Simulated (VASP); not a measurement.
```yaml
crystal:
  lattice:
    - [0.00000, 2.50506, 2.46541]
    - [2.49123, 0.00000, 2.46541]
    - [2.49123, 2.50506, 0.00000]
  atoms:
    - { symbol: Hf, position: [0.00000, 0.00000, 0.00000] }
    - { symbol: O, position: [0.25000, 0.25000, 0.25000] }
    - { symbol: O, position: [0.73936, 0.76064, 0.76064] }
```

Calculation: PBE GGA, VASP's PBE PAW potentials (set 64) (plane waves; VASP 6.6.1). Run with 520 eV cut-off, 7×7×7 Γ-centred mesh, Gaussian smearing of 0.050 eV, potentials Hf_pv O.

Q: What does the run give for the energy per atom (σ→0), pressure, largest force?

A: 
energy per atom (σ→0): -10.043 eV/atom
pressure: 17.04 GPa
largest force: 0.711 eV/Å

The absolute energy has meaning only against runs of the same code, potentials and settings.

The compound is HfO2 in the fluorite structure, the high-temperature cubic form, which is unstable at 0 K; the monoclinic form is the stable one. The cell was not relaxed at this level, atoms are displaced from their ideal sites.
